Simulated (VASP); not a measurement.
Given:

```
MnAs
1.0
    1.80035    -3.11831     0.00000
    1.80035     3.11831     0.00000
    0.00000     0.00000     5.43102
Mn As
2 2
Direct
  0.00000   0.00000   0.50000
  0.00000   0.00000   0.00000
  0.33333   0.66667   0.25000
  0.66667   0.33333   0.75000
```
Starting moments (μB, in the order of the record's atoms Mn Mn As As): 2.8 2.8 -0.1 -0.1.

All values below come from PBE GGA with D3 dispersion (Becke-Johnson damping), VASP's PBE PAW potentials (set 64) (plane waves; VASP). Settings: 520 eV cut-off, Gaussian smearing of 0.050 eV, potentials Mn_pv As.

Q: Give the spin-up energies of bands 11 to 24 at the high-symmetry points, in eV from the Fermi level.

A: 
```tsv
band	Γ	M	K	A	L	H
11	-4.39	-4.28	-5.32	-3.61	-3.65	-4.97
12	-3.48	-4.15	-3.97	-3.61	-3.65	-4.97
13	-2.86	-3.63	-3.97	-3.61	-3.52	-3.62
14	-2.86	-3.60	-2.80	-3.61	-3.52	-3.62
15	-2.54	-2.28	-2.49	-2.36	-2.33	-2.34
16	-2.54	-2.13	-1.99	-2.36	-2.33	-2.34
17	-1.44	-1.90	-1.99	-2.36	-1.99	-1.93
18	-1.44	-1.87	-1.67	-2.36	-1.99	-1.93
19	0.17	-1.79	-1.67	-0.60	-1.64	-1.15
20	0.72	-1.49	-1.33	-0.60	-1.64	-1.15
21	0.72	-1.27	-0.15	2.56	0.81	-1.10
22	1.93	0.12	-0.15	2.56	0.81	-1.10
23	3.50	1.71	0.85	2.56	1.99	3.42
24	3.50	3.89	0.85	2.56	1.99	3.42
```

Q: Give the spin-down energies of bands 11 to 24 at the high-symmetry points, in eV from the Fermi level.

A: 
```csv
band,Γ,M,K,A,L,H
11,-3.31,-3.56,-4.76,-2.36,-2.74,-4.71
12,-1.58,-3.50,-3.30,-2.36,-2.74,-4.71
13,-0.53,-3.14,-3.30,-2.36,-2.55,-2.47
14,-0.53,-2.23,-2.74,-2.36,-2.55,-2.47
15,-0.27,-1.79,-0.39,0.12,-0.34,0.21
16,-0.27,0.48,0.48,0.12,-0.34,0.21
17,0.70,0.56,0.48,0.12,0.76,0.33
18,0.70,0.60,0.89,0.12,0.76,0.33
19,1.17,0.62,0.89,0.79,0.91,1.08
20,1.17,1.28,0.93,0.79,0.91,1.08
21,1.81,1.30,1.75,3.49,2.15,1.41
22,2.68,2.12,1.75,3.49,2.15,1.41
23,4.06,3.56,2.56,3.49,3.35,4.42
24,4.73,4.91,2.56,3.49,3.35,4.42
```

It has no gap at this level: it comes out as a metal or semimetal.

The compound is MnAs in the NiAs type structure. It was relaxed first, which changed the volume by -11 %.
